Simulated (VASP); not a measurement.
A run of VASP 6.6.1 is set up as follows.

Contents of INCAR:

```
SYSTEM = AcC
  PREC = Accurate
  ENCUT = 520
  EDIFF = 1E-7
  ISMEAR = 0
  SIGMA = 0.05
  LREAL = .FALSE.
  LASPH = .TRUE.
  NELM = 100
  ALGO = Normal
  ISIF = 2
  LWAVE = .FALSE.
  LCHARG = .FALSE.
  GGA = PE
  NBANDS = 14
```

File KPOINTS:

```
Automatic mesh
0
G
  6 6 6
  0 0 0
```

Contents of POSCAR:

```
AcC
1.0
    0.0000000000      2.8426588275      2.8426588275
    2.8426588275      0.0000000000      2.8426588275
    2.8426588275      2.8426588275      0.0000000000
Ac C
1 1
Direct
    0.5000000000      0.5000000000      0.5000000000
    0.0000000000      0.0000000000      0.0000000000
```

Potentials or basis: VASP PAW PBE potentials, release 64 (Ac, C).

Launch:

```console
$ cat potpaw_PBE.64/Ac/POTCAR potpaw_PBE.64/C/POTCAR > POTCAR
$ mpirun -np 1 vasp_std > vasp.out
```

(1) Estimate the band gap on the k mesh.

(2) Estimate the pressure.

Answers

(1) none (metal or under the smearing width).

(2) -1.8 GPa.

Caveat: spin-orbit coupling is left out, which moves the levels of the heavy elements.

Cost: the PBE single point behind this (2 atoms in its input) took 17 s (wall time) on one MPI rank of Intel Xeon Platinum 8488C (Sapphire Rapids). The host was shared with other jobs.
